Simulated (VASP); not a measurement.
VASP runs on Al (fcc) share one base input (PBE GGA, plane waves, VASP's PBE PAW potentials (set 64)) and change the settings named in each case.

File POSCAR:
```
Al
1.0
  0.0000000000   1.9721340000   2.0207880000
  2.0653990000   0.0000000000   2.0207880000
  2.0653990000   1.9721340000   0.0000000000
Al
1
Cartesian
  0.0000000000   0.0000000000   0.0000000000
```

File KPOINTS:
```
Automatic mesh
0
Gamma
14 14 14
0 0 0
```

**INCAR**
```
SYSTEM = Al
LCHARG = .False.
LREAL = .False.   # projection in real space or not
ISIF = 2   # forces and stress, cell fixed
ALGO = Normal   # blocked Davidson
SIGMA = 0.1   # width (eV)
ISMEAR = 1   # Methfessel-Paxton
LWAVE = .False.
PREC = Accurate
GGA = PE
NELM = 100
ENCUT = 400   # plane-wave cut-off (eV)
EDIFF = 1E-6
LASPH = .True.   # aspherical one-centre terms
```

POTCAR, in this order: Al (PBE.64 set). Program: vasp_std.

| change | E(σ→0) (eV/atom) | pressure (GPa) | −TS (eV) |
|---|---|---|---|
| base run | -3.7359 | 0.13 | 0.0001 |
| ISMEAR = 2 | -3.7359 | 0.13 | 0.0001 |
| SIGMA = 0.5 | -3.7362 | 0.14 | -0.0045 |
| SIGMA = 0.2 | -3.7358 | 0.11 | -0.0004 |
| ISMEAR = -1, SIGMA = 0.01 | -3.7359 | 0.11 | -0.0001 |
| ISMEAR = 2, SIGMA = 0.3 | -3.7358 | 0.10 | -0.0004 |
| ISMEAR = 2, SIGMA = 0.2 | -3.7358 | 0.12 | 0.0000 |
| ISMEAR = -5, SIGMA removed | -3.7397 | -0.27 | 0.0000 |
| ISMEAR = -4, SIGMA removed | ? | ? | 0.0000 |

Task: Fill in the missing entries.

Result: 
- ISMEAR = -4, SIGMA removed, E(σ→0) (eV/atom): -3.6649
- ISMEAR = -4, SIGMA removed, pressure (GPa): 0.03

ISMEAR = -4 is the linear tetrahedron method without Blöchl's corrections. Its higher energy is an error of the finite k-mesh, which shrinks as the mesh gets denser, and no property of Al. ISMEAR = -5 adds the corrections, which mend most of the energy but aren't variational in metals, so its pressure is less reliable than those with smearing.

Left out are runs that ran out of time, are held back, or changed the cell or the kind of run, fixed moments of cells without a moment, rows past the twelfth, gaps on odd meshes, pressures of charged cells and columns that move by less than the noise.

The compound is Al in the fcc structure. The cell was not relaxed at this level, it is distorted from the ideal structure.
